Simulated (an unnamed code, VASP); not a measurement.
## Al7Ni10 (partly crystallised Ni59Al41): VASP beside the unnamed code

Aim: how closely do two programs agree when they are given the same cell, functional and k mesh? The cell is taken from a series of runs on this material, whose earlier steps may have relaxed, scaled, displaced or heated it; both programs get it as it stands.

Calculated with the unnamed code; plane waves, with VASP 6.6.1 beside it; LDA.

## 1. Set-up

The cell holds 68 atoms: 40 Ni and 28 Al. Cell: a = 9.493 Å, b = 9.493 Å, c = 9.493 Å, α = 90.0°, β = 90.0°, γ = 90.0°. As first built, before any earlier steps moved the atoms or strained the cell (in the runner's words): 68 atoms (40 Ni, 28 Al) placed at random at 5.03 g/cm^3, melted at 2400 K for 10 ps at fixed volume with the EAM Ni-Al-H potential (Angelo, Moody and Baskes, Modell. Simul. Mater. Sci. Eng. 3, 289 (1995)). Quenched from 2400 K to 300 K at 30 K/ps and zero pressure, held 5 ps.

## 2. VASP: single point, LDA

With cell and atoms fixed, the geometry can't cause a difference; cores, projectors, grids and the points listed under the comparison can.

Lines of VASP's logs that name or quote its potential files are left out.

The input, INCAR:

```
SYSTEM = Al7Ni10
PREC = Accurate
ENCUT = 600
EDIFF = 1E-06
NELM = 200
ISMEAR = 1
SIGMA = 0.15
LREAL = Auto
ALGO = Normal
GGA = PW92
NBANDS = 289
ISPIN = 2
MAGMOM = -0 -0 -0 -0 -0 -0 -0 -0 -0 -0 -0 -0 -0 -0 -0 -0 -0 -0 -0 -0 -0 -0 -0 -0 -0 -0 -0 -0 -0 -0 -0 -0 -0 -0 -0 -0 -0 -0 -0 -0 0 0 0 0 0 0 0 0 0 0 0 0 0 0 0 0 0 0 0 0 0 0 0 0 0 0 0 -0
LASPH = .TRUE.
LMAXMIX = 4
LORBIT = 11
LWAVE = .FALSE.
LCHARG = .FALSE.
ISIF = 2
GGA_COMPAT = .FALSE.
```

The input, POSCAR:

```
Al7Ni10
1.0
    9.4933100000      0.0000000000      0.0000000000
    0.0000000000      9.4933100000      0.0000000000
    0.0000000000      0.0000000000      9.4933100000
Ni Al
40 28
Direct
    0.2183800000      0.2342800000      0.2848100000
    0.9644500000      0.3114600000      0.3357000000
    0.9108200000      0.0278400000      0.4511800000
    0.8695300000      0.6560000000      0.9958000000
    0.8072500000      0.4015000000      0.1008900000
    0.2518500000      0.5259700000      0.1693700000
    0.8545200000      0.1459200000      0.9947800000
    0.7308900000      0.2466500000      0.7909900000
    0.0982200000      0.7115400000      0.5257800000
    0.0311900000      0.4344700000      0.6293500000
    0.2752200000      0.0056700000      0.1903100000
    0.7012400000      0.3501800000      0.3492000000
    0.6422900000      0.0964600000      0.4759200000
    0.7663800000      0.4881100000      0.6869300000
    0.0207800000      0.0757200000      0.2217400000
    0.7113500000      0.7325800000      0.7811800000
    0.1895800000      0.3715600000      0.8542800000
    0.6543400000      0.4669000000      0.9090000000
    0.6466800000      0.9530900000      0.9140100000
    0.8929200000      0.5411600000      0.4442400000
    0.2344200000      0.6131400000      0.7275400000
    0.3600000000      0.6404400000      0.4942800000
    0.8310400000      0.7735500000      0.5541600000
    0.3238200000      0.7729900000      0.0647700000
    0.3709800000      0.1649800000      0.4950000000
    0.3252100000      0.2734900000      0.0493000000
    0.3800700000      0.5563900000      0.9362800000
    0.0398800000      0.9445400000      0.6594100000
    0.0680700000      0.8513000000      0.0861000000
    0.2134900000      0.7454400000      0.2991200000
    0.1114400000      0.2147500000      0.5195400000
    0.4550900000      0.8130800000      0.8253200000
    0.7770600000      0.9906700000      0.6826900000
    0.7987700000      0.8760200000      0.1215200000
    0.5717200000      0.8263300000      0.5873600000
    0.9271600000      0.4200200000      0.8772600000
    0.4582600000      0.3190500000      0.8298200000
    0.7387900000      0.6283400000      0.2290100000
    0.5344400000      0.9190700000      0.1528200000
    0.3899700000      0.0390400000      0.9488500000
    0.5977900000      0.7076700000      0.0199900000
    0.1955700000      0.8600100000      0.8508500000
    0.3082000000      0.8634000000      0.6180200000
    0.5238800000      0.4347100000      0.1171900000
    0.9901700000      0.1904000000      0.7582200000
    0.9615600000      0.8095000000      0.3169800000
    0.0580200000      0.3332200000      0.0877800000
    0.6274600000      0.5968500000      0.4533800000
    0.9665000000      0.6629000000      0.7410400000
    0.2616000000      0.1361300000      0.7308900000
    0.1663600000      0.9795400000      0.4271600000
    0.4273600000      0.9151800000      0.3846900000
    0.4227000000      0.4051600000      0.3567500000
    0.6026200000      0.1967400000      0.0014200000
    0.8388500000      0.2678400000      0.5473700000
    0.1266300000      0.6109200000      0.9639700000
    0.5687300000      0.3153700000      0.5904800000
    0.9983100000      0.5718600000      0.2038500000
    0.9005700000      0.9019200000      0.8922200000
    0.6971700000      0.8693000000      0.3563300000
    0.5328600000      0.0749300000      0.7185000000
    0.1640400000      0.4785000000      0.4019000000
    0.5085100000      0.5903900000      0.7179900000
    0.4549700000      0.6660300000      0.2457300000
    0.7605500000      0.1176500000      0.2267100000
    0.3075600000      0.3987800000      0.6235000000
    0.4760800000      0.1692000000      0.2447200000
    0.1318400000      0.1026900000      0.9845000000
```

The input, KPOINTS:

```
Automatic mesh
0
Gamma
2 2 2
0 0 0
```

PAW data sets: Ni and Al (LDA family, release 64).

Launch:

```sh
export OMP_NUM_THREADS=3
mpirun -np 1 vasp_std
```

Numbers of over 12 decimals in the logs are rounded to 6 here.

What it wrote:

```text
[banner, memory and clock lines left out]
running    1 mpi-ranks, on    1 nodes
[...]
Offloading initialized ...    1 GPUs detected
[...]
|                                                                             |
|               ----> ADVICE to this user running VASP <----                  |
|                                                                             |
|     You enforced a specific xc type in the INCAR file but a different       |
|     [... a line on the potential file left out ...]
|     I HOPE YOU KNOW WHAT YOU ARE DOING!                                     |
|                                                                             |

 LDA part: xc-table for (Slater(with rela. corr.)+PW92), standard interpolation
 POSCAR, INCAR and KPOINTS ok, starting setup
[...]
entering main loop
       N       E                     dE             d eps       ncg     rms          rms(c)
DAV:   1     0.406297099156E+04    0.40630E+04   -0.21659E+05  9248   0.223E+03
DAV:   2     0.802226909847E+02   -0.39827E+04   -0.38644E+04  9248   0.490E+02
DAV:   3    -0.417810067227E+03   -0.49803E+03   -0.43997E+03  9248   0.200E+02
DAV:   4    -0.457242963929E+03   -0.39433E+02   -0.36429E+02 10952   0.543E+01
[...]
DAV:  29    -0.401898713725E+03    0.17170E-05   -0.14573E-05 10920   0.352E-02    0.294E-02
DAV:  30    -0.401898710291E+03    0.34336E-05   -0.90483E-06  9264   0.274E-02    0.155E-02
DAV:  31    -0.401898710114E+03    0.17739E-06   -0.37454E-06  6840   0.172E-02
   1 F= -.40189871E+03 E0= -.40189864E+03  d E =-.200176E-03  mag=    -0.0000
```

Parts of OUTCAR (step 2):

```text
  FREE ENERGIE OF THE ION-ELECTRON SYSTEM (eV)
  ---------------------------------------------------
  free  energy   TOTEN  =      -401.8987101140 eV

  energy  without entropy=     -401.8985099382  energy(sigma->0) =     -401.89864339

 magnetization (x)
# of ion       s       p       d       tot
------------------------------------------
    1        0.000   0.000  -0.000  -0.000
    2       -0.000  -0.000   0.000   0.000
    3        0.000   0.000   0.000   0.000
    4        0.000   0.000   0.000   0.000
    5       -0.000   0.000   0.000   0.000
    6       -0.000  -0.000   0.000  -0.000
    7       -0.000  -0.000  -0.000  -0.000
    8        0.000  -0.000  -0.000  -0.000
    9        0.000  -0.000   0.000   0.000
   10       -0.000  -0.000   0.000   0.000
   11       -0.000  -0.000   0.000   0.000
   12       -0.000   0.000  -0.000  -0.000
   13        0.000   0.000   0.000   0.000
[...]
--------------------------------------------------
tot          0.000  -0.000  -0.000  -0.000
```

This run allows spin, but its moments start at zero, where symmetry between the spins tends to hold them, although Ni can carry a moment.

## 3. The unnamed code: single point, LDA

The unnamed code runs on its default PAW (the set named soft_2) files.

The same cell, functional (in two slightly different forms), mesh and smearing now go to the unnamed code, which takes its cutoff from its data sets.

The input, input.yaml:

```yaml
crystal:
  lattice:
    - [9.49331, 0.0, 0.0]
    - [0.0, 9.49331, 0.0]
    - [0.0, 0.0, 9.49331]
  atoms:
    - { symbol: Ni, position: [0.21838, 0.23428, 0.28481], spin: 0.6 }
    - { symbol: Ni, position: [0.96445, 0.31146, 0.3357], spin: 0.6 }
    - { symbol: Ni, position: [0.91082, 0.02784, 0.45118], spin: 0.6 }
    - { symbol: Ni, position: [0.86953, 0.656, 0.9958], spin: 0.6 }
    - { symbol: Ni, position: [0.80725, 0.4015, 0.10089], spin: 0.6 }
    - { symbol: Ni, position: [0.25185, 0.52597, 0.16937], spin: 0.6 }
    - { symbol: Ni, position: [0.85452, 0.14592, 0.99478], spin: 0.6 }
    - { symbol: Ni, position: [0.73089, 0.24665, 0.79099], spin: 0.6 }
    - { symbol: Ni, position: [0.09822, 0.71154, 0.52578], spin: 0.6 }
    - { symbol: Ni, position: [0.03119, 0.43447, 0.62935], spin: 0.6 }
    - { symbol: Ni, position: [0.27522, 0.00567, 0.19031], spin: 0.6 }
    - { symbol: Ni, position: [0.70124, 0.35018, 0.3492], spin: 0.6 }
    - { symbol: Ni, position: [0.64229, 0.09646, 0.47592], spin: 0.6 }
    - { symbol: Ni, position: [0.76638, 0.48811, 0.68693], spin: 0.6 }
    - { symbol: Ni, position: [0.02078, 0.07572, 0.22174], spin: 0.6 }
    - { symbol: Ni, position: [0.71135, 0.73258, 0.78118], spin: 0.6 }
    - { symbol: Ni, position: [0.18958, 0.37156, 0.85428], spin: 0.6 }
    - { symbol: Ni, position: [0.65434, 0.4669, 0.909], spin: 0.6 }
    - { symbol: Ni, position: [0.64668, 0.95309, 0.91401], spin: 0.6 }
    - { symbol: Ni, position: [0.89292, 0.54116, 0.44424], spin: 0.6 }
    - { symbol: Ni, position: [0.23442, 0.61314, 0.72754], spin: 0.6 }
    - { symbol: Ni, position: [0.36, 0.64044, 0.49428], spin: 0.6 }
    - { symbol: Ni, position: [0.83104, 0.77355, 0.55416], spin: 0.6 }
    - { symbol: Ni, position: [0.32382, 0.77299, 0.06477], spin: 0.6 }
    - { symbol: Ni, position: [0.37098, 0.16498, 0.495], spin: 0.6 }
    - { symbol: Ni, position: [0.32521, 0.27349, 0.0493], spin: 0.6 }
    - { symbol: Ni, position: [0.38007, 0.55639, 0.93628], spin: 0.6 }
    - { symbol: Ni, position: [0.03988, 0.94454, 0.65941], spin: 0.6 }
    - { symbol: Ni, position: [0.06807, 0.8513, 0.0861], spin: 0.6 }
    - { symbol: Ni, position: [0.21349, 0.74544, 0.29912], spin: 0.6 }
    - { symbol: Ni, position: [0.11144, 0.21475, 0.51954], spin: 0.6 }
    - { symbol: Ni, position: [0.45509, 0.81308, 0.82532], spin: 0.6 }
    - { symbol: Ni, position: [0.77706, 0.99067, 0.68269], spin: 0.6 }
    - { symbol: Ni, position: [0.79877, 0.87602, 0.12152], spin: 0.6 }
    - { symbol: Ni, position: [0.57172, 0.82633, 0.58736], spin: 0.6 }
    - { symbol: Ni, position: [0.92716, 0.42002, 0.87726], spin: 0.6 }
    - { symbol: Ni, position: [0.45826, 0.31905, 0.82982], spin: 0.6 }
    - { symbol: Ni, position: [0.73879, 0.62834, 0.22901], spin: 0.6 }
    - { symbol: Ni, position: [0.53444, 0.91907, 0.15282], spin: 0.6 }
    - { symbol: Ni, position: [0.38997, 0.03904, 0.94885], spin: 0.6 }
    - { symbol: Al, position: [0.59779, 0.70767, 0.01999] }
    - { symbol: Al, position: [0.19557, 0.86001, 0.85085] }
    - { symbol: Al, position: [0.3082, 0.8634, 0.61802] }
    - { symbol: Al, position: [0.52388, 0.43471, 0.11719] }
    - { symbol: Al, position: [0.99017, 0.1904, 0.75822] }
    - { symbol: Al, position: [0.96156, 0.8095, 0.31698] }
    - { symbol: Al, position: [0.05802, 0.33322, 0.08778] }
    - { symbol: Al, position: [0.62746, 0.59685, 0.45338] }
    - { symbol: Al, position: [0.9665, 0.6629, 0.74104] }
    - { symbol: Al, position: [0.2616, 0.13613, 0.73089] }
    - { symbol: Al, position: [0.16636, 0.97954, 0.42716] }
    - { symbol: Al, position: [0.42736, 0.91518, 0.38469] }
    - { symbol: Al, position: [0.4227, 0.40516, 0.35675] }
    - { symbol: Al, position: [0.60262, 0.19674, 0.00142] }
    - { symbol: Al, position: [0.83885, 0.26784, 0.54737] }
    - { symbol: Al, position: [0.12663, 0.61092, 0.96397] }
    - { symbol: Al, position: [0.56873, 0.31537, 0.59048] }
    - { symbol: Al, position: [0.99831, 0.57186, 0.20385] }
    - { symbol: Al, position: [0.90057, 0.90192, 0.89222] }
    - { symbol: Al, position: [0.69717, 0.8693, 0.35633] }
    - { symbol: Al, position: [0.53286, 0.07493, 0.7185] }
    - { symbol: Al, position: [0.16404, 0.4785, 0.4019] }
    - { symbol: Al, position: [0.50851, 0.59039, 0.71799] }
    - { symbol: Al, position: [0.45497, 0.66603, 0.24573] }
    - { symbol: Al, position: [0.76055, 0.11765, 0.22671] }
    - { symbol: Al, position: [0.30756, 0.39878, 0.6235] }
    - { symbol: Al, position: [0.47608, 0.1692, 0.24472] }
    - { symbol: Al, position: [0.13184, 0.10269, 0.9845] }
magnetization:
  spin_polarized: true
kpoints:
  mp_grid: { grid: [2, 2, 2] }
hamiltonian:
  xc: lda
scf:
  occupations: { method: methfessel_paxton, width: 0.15 }
  lower_state_search: "off"
output:
  forces: true
  stress: true
  populations: intrinsic
  dos:
    method: { smearing: { sigma: 0.08 } }
    de: 0.1
    projected: { site_lists: { Al: [Al], Ni: [Ni] } }
  eigenvalues: true
  write_density: true
  write_potential: true
  volumetric_format: npy
```

Launch:

```sh
dft run input.yaml --threads 8 --pin off --max-ram 15872MiB --backend cpu --events-out ev --progress --plain --runs-dir out
```

What it wrote:

```text
Engine: dft, x86_64-unknown-linux-gnu
Pseudopotentials: kind: paw
Pseudopotential: Ni, paw, valence charge 18, recommended cutoff 420 eV (normal), Ni.paw
Pseudopotential: Al, paw, valence charge 3, recommended cutoff 420 eV (normal), Al.paw
Functional definition: SPW92
  exchange = slater_x
  correlation = pw_c
Crystal: 68 atoms, lattice volume = 855.565 Å³
Basis set: ecut = 420 eV, 16831 PW (Γ)
Bands: 497, of which v1, the nominal top of the filled ones, is band 402 counted from 1 (401 counted from 0)
Symmetry: 1 space group operations
Space group: P1 (ITA 1), of the structure as read, at distance tolerance 9.5e-5 Å
Magnetic group: BNS 1.1 (UNI 1), of the structure as read, at distance tolerance 9.5e-5 Å
k-points: 8
Non-local potential: Ni, projectors of the file, l = 0: 3, l = 1: 2, l = 2: 3, l = 3: 1
Non-local potential: Al, projectors of the file, l = 0: 2, l = 1: 2, l = 2: 1
PAW form: soft (Blöchl's): semilocal exchange-correlation on the pseudo side does not see the compensation charge
PAW frozen core: Ni, regenerated for the run's functional, and the local potential with it (the file was generated under x = pbe(κ = 0.804, μ = 0.219515), c = pbe(β = 0.066725))
PAW frozen core: Al, regenerated for the run's functional, and the local potential with it (the file was generated under x = pbe(κ = 0.804, μ = 0.219515), c = pbe(β = 0.066725))
PAW one-centre angular grid: Ni, 590 points (default); XC on 64 Gauss nodes
PAW one-centre angular grid: Al, 110 points (default); XC on 64 Gauss nodes
Initial density: superposition of atomic densities (chi_scale 0.1, normalization cell)
Starting moments: Σ|m| = 24 μB on 40 of 68 sites
Initial wavefunctions: pseudopotential atomic-orbital guess
Functional: x = slater, c = lda
SCF iter   1: F=—  HF=-245333.948125 eV  |F-HF|=—  |Δ(HF+E_count)|=         —  Δρ=9.53e-2 (↑2.24e-2 ↓9.53e-2)  dr2=1.30e2  dr2_m=1.32e1  M=5.575 μB ∫|m|=6.885 μB  β_m=0.30  ethr=3.10e-3  ⟨swp⟩=5.1  Hψ=28559  notcnv=0  defer=264
preconditioner: auto → Kerker (q_TF=auto, 2.700 Å⁻¹)  [metal: Δε(μ)=0.012 eV  Ē_g=7.043 eV  σ=0.150 eV  W_gap=0.07  n_scr=256 (ndim 8)  ℏωp=27.9 eV  f_vac=0.000  D(μ)=30.91/eV (n_scr^D=250)]
spin=Collinear: Kerker preconditioning applied to the charge; magnetization (m = ρ↑ − ρ↓) channel mixes plain (no charge-response kernel on spin).
SCF iter   2: F=—  HF=-245324.424891 eV  |F-HF|=—  |Δ(HF+E_count)|=    9.52e0  S|Δr|=    0.00e0  Δρ=3.82e-2 (↑3.82e-2 ↓2.42e-2)  dr2=1.78e1  dr2_m=5.23e0  M=6.560 μB ∫|m|=8.153 μB  β_m=0.30  ethr=3.10e-3  ⟨swp⟩=3.0  Hψ=12795  notcnv=0  defer=1238
SCF iter   3: F=—  HF=-245321.377033 eV  |F-HF|=—  |Δ(HF+E_count)|=    3.05e0  S|Δr|=    0.00e0  Δρ=3.50e-2 (↑1.75e-2 ↓3.50e-2)  dr2=2.16e1  dr2_m=4.07e0  M=5.043 μB ∫|m|=6.433 μB  β_m=0.30  ethr=2.21e-3  ⟨swp⟩=3.2  Hψ=13092  notcnv=0  defer=1224
SCF iter   4: F=—  HF=-245317.130849 eV  |F-HF|=—  |Δ(HF+E_count)|=    4.25e0  S|Δr|=    0.00e0  Δρ=3.18e-2 (↑3.00e-2 ↓3.18e-2)  dr2=2.26e1  dr2_m=1.87e0  M=5.790 μB ∫|m|=7.087 μB  β_m=0.30  ethr=2.21e-3  ⟨swp⟩=3.3  Hψ=11066  notcnv=0  defer=1224
SCF iter   5: F=—  HF=-245316.530472 eV  |F-HF|=—  |Δ(HF+E_count)|=   6.00e-1  S|Δr|=    0.00e0  Δρ=2.32e-2 (↑2.32e-2 ↓8.53e-3)  dr2=4.12e0  dr2_m=1.25e0  M=4.902 μB ∫|m|=6.175 μB  β_m=0.30  ethr=2.21e-3  ⟨swp⟩=2.4  Hψ=9364  notcnv=0  defer=1196
SCF iter   6: F=—  HF=-245316.589563 eV  |F-HF|=—  |Δ(HF+E_count)|=   5.91e-2  S|Δr|=    0.00e0  Δρ=1.90e-2 (↑1.90e-2 ↓4.56e-3)  dr2=1.88e0  dr2_m=9.19e-1  M=4.295 μB ∫|m|=5.447 μB  β_m=0.30  ethr=5.12e-4  ⟨swp⟩=1.6  Hψ=6818  notcnv=0  defer=1196
SCF iter   7: F=—  HF=-245316.674928 eV  |F-HF|=—  |Δ(HF+E_count)|=   8.54e-2  S|Δr|=    0.00e0  Δρ=1.40e-2 (↑1.40e-2 ↓5.71e-3)  dr2=6.55e-1  dr2_m=7.07e-1  M=3.711 μB ∫|m|=4.758 μB  β_m=0.30  ethr=2.34e-4  ⟨swp⟩=1.0  Hψ=6756  notcnv=0  defer=1196
SCF iter   8: F=—  HF=-245316.699841 eV  |F-HF|=—  |Δ(HF+E_count)|=   2.49e-2  S|Δr|=    0.00e0  Δρ=1.07e-2 (↑1.07e-2 ↓6.66e-3)  dr2=3.24e-1  dr2_m=5.37e-1  M=3.228 μB ∫|m|=4.173 μB  β_m=0.30  ethr=8.15e-5  ⟨swp⟩=1.0  Hψ=6756  notcnv=0  defer=1196
SCF iter   9: F=—  HF=-245316.612639 eV  |F-HF|=—  |Δ(HF+E_count)|=   8.72e-2  S|Δr|=    0.00e0  Δρ=8.57e-3 (↑6.05e-3 ↓8.57e-3)  dr2=5.15e-2  dr2_m=4.08e-1  M=2.806 μB ∫|m|=3.657 μB  β_m=0.30  ethr=4.03e-5  ⟨swp⟩=2.2  Hψ=11543  notcnv=0  defer=1196
SCF iter  10: F=—  HF=-245316.656082 eV  |F-HF|=—  |Δ(HF+E_count)|=   4.34e-2  S|Δr|=    0.00e0  Δρ=7.79e-3 (↑4.87e-3 ↓7.79e-3)  dr2=5.10e-2  dr2_m=3.09e-1  M=2.456 μB ∫|m|=3.217 μB  β_m=0.30  ethr=6.41e-6  ⟨swp⟩=1.5  Hψ=8096  notcnv=0  defer=1196
SCF iter  11: F=—  HF=-245316.712980 eV  |F-HF|=—  |Δ(HF+E_count)|=   5.69e-2  S|Δr|=    0.00e0  Δρ=6.67e-3 (↑4.30e-3 ↓6.67e-3)  dr2=3.98e-2  dr2_m=2.34e-1  M=2.155 μB ∫|m|=2.834 μB  β_m=0.30  ethr=6.34e-6  ⟨swp⟩=2.0  Hψ=10028  notcnv=0  defer=1196
Mixer restart at iter 11: flushing history
[...]
k-point 7 ↓: bands = [... 398 lower, 12.9381, 12.9982, 13.0088, 13.0403, 13.0714, 13.1375, 13.1762, 13.2143, ... 91 higher]
--- intrinsic populations: 68 sites ---
  site symbol       q [e]    m [muB]
     0     Ni     17.7382    -0.0000
     1     Ni     17.7363    -0.0000
     2     Ni     17.7260    -0.0000
     3     Ni     17.7426    -0.0000
     4     Ni     17.7480    -0.0000
     5     Ni     17.6881    -0.0000
     6     Ni     17.6971    -0.0000
     7     Ni     17.7277    -0.0000
     8     Ni     17.7264    -0.0000
     9     Ni     17.7244    -0.0000
    10     Ni     17.7641    -0.0000
    11     Ni     17.7020    -0.0000
    12     Ni     17.6900    -0.0000
    13     Ni     17.7535    -0.0000
    14     Ni     17.7243    -0.0000
    15     Ni     17.7793    -0.0000
    16     Ni     17.7357    -0.0000
    17     Ni     17.7851    -0.0000
    18     Ni     17.7397    -0.0000
    19     Ni     17.7342    -0.0000
    20     Ni     17.7000    -0.0000
    21     Ni     17.6508    -0.0000
    22     Ni     17.7547    -0.0000
    23     Ni     17.7452    -0.0000
[...]
60     Al      3.4175     0.0000
    61     Al      3.4315     0.0000
    62     Al      3.4197     0.0000
    63     Al      3.3219     0.0000
    64     Al      3.4242     0.0000
    65     Al      3.3562    -0.0000
    66     Al      3.3426     0.0000
    67     Al      3.3791    -0.0000
  spilling = -0.000000 (of n_electrons = 804.000000)
```

The job ended after 3.7 min (8 threads of Intel Xeon Platinum 8488C (Sapphire Rapids), shared host; peak memory 12 GiB).

## 4. Side by side

Known differences besides the potentials themselves: the two LDA forms differ slightly; the data sets hold 804 valence electrons in the unnamed code (on its default PAW (the set named soft_2) files) and 484 in VASP; the cutoff is 420 eV in the unnamed code and 600 eV in VASP (PREC = Accurate, projectors in real space); VASP's log shows a relativistic correction to its local exchange, the unnamed code's none. Total energies have different zeros and are not compared.

Compared:

| quantity | unnamed code | VASP | difference |
| --- | --- | --- | --- |
| pressure (GPa) | -13.27 | -13.07 | -0.20 |

Forces on 10 of the 68 atoms, those with the largest forces and the largest differences (eV/Å; atoms numbered as in POSCAR):

| atom | unnamed code x, y, z | VASP x, y, z |
| --- | --- | --- |
| Ni5 | 0.018, -0.193, 0.672 | 0.007, -0.193, 0.660 |
| Ni11 | 0.245, -0.596, -0.130 | 0.241, -0.581, -0.130 |
| Ni18 | 0.505, 0.424, -0.018 | 0.495, 0.416, -0.028 |
| Al41 | 0.593, 0.221, -0.989 | 0.596, 0.226, -0.990 |
| Al43 | 0.504, -1.222, 0.249 | 0.508, -1.214, 0.239 |
| Al48 | 0.960, -0.107, 0.874 | 0.958, -0.114, 0.878 |
| Al51 | -1.100, 0.990, -0.831 | -1.102, 0.992, -0.831 |
| Al62 | -1.160, 0.258, 0.520 | -1.158, 0.249, 0.530 |
| Al67 | -0.454, -1.002, 0.345 | -0.442, -0.998, 0.342 |
| Al68 | 0.493, -0.903, 0.877 | 0.494, -0.908, 0.876 |

The forces differ by 5.3 meV/Å r.m.s., which is 1.2 % of the r.m.s. force of 0.439 eV/Å (both taken over all components).

## 5. Results

| Item | Value |
| --- | --- |
| r.m.s. force difference (single point, LDA) | 1.2 % of the r.m.s. force |

In words: The r.m.s. force difference is 1.2 % of the r.m.s. force (single point, LDA), within the 3 % picked in this series as the mark of a large difference. The data sets hold unlike numbers of valence electrons (804 in the unnamed code and 484 in VASP), so part of the differences may come from the potentials. The single point, LDA pair compares unlike magnetic states, so its differences don't measure the programs. How closely two codes agree says nothing of how well the functional describes the real material.

[Lines on the potential files, build, host, timing and source positions are cut from VASP's logs without a mark.]

[Logs are printed without paths, hosts, clocks, repeated set-up lines and the standing remarks that a program may print on its own settings, such as how far it seeks lower states.]

[Hosts, paths, dates, database ids (printed as entryN), source tags and the programs' standing remarks are cut or masked in the printed files.]

[VASP runs that did not converge can be left out without a line of their own.]
